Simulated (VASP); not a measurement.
Data:

```
Tl
1.0
    1.72704    -2.99133     0.00000
    1.72704     2.99133     0.00000
    0.00000     0.00000     5.53364
Tl
2
Direct
  0.33333   0.66667   0.25000
  0.66667   0.33333   0.75000
```

Computed with PBE GGA with D4 dispersion, VASP's PBE PAW potentials (set 64) (plane waves; VASP). Numerical set-up: 520 eV cut-off, 12×12×7 Γ-centred mesh, first-order Methfessel-Paxton smearing of 0.10 eV, potentials Tl_d.

### Question
The ions and cell shape at fixed volume are relaxed. What does this cell relax into?

### Answer

```
Tl
1.0
    1.74902    -3.02939     0.00000
    1.74902     3.02939     0.00000
    0.00000     0.00000     5.39544
Tl
2
Direct
  0.33333   0.66667   0.25000
  0.66667   0.33333   0.75000
```
Space group P6_3/mmc (194), at a tolerance of 0.03 Å.

### Question
How much energy does the relaxation gain?

### Answer
The energy (σ→0) changes by -3.2 meV/atom, in 5 ionic steps.

The compound is Tl in the hcp structure. This cell is one point of a volume scan, at 0.97 of the reference volume. Symmetry was kept, so distortions that lower it aren't found.
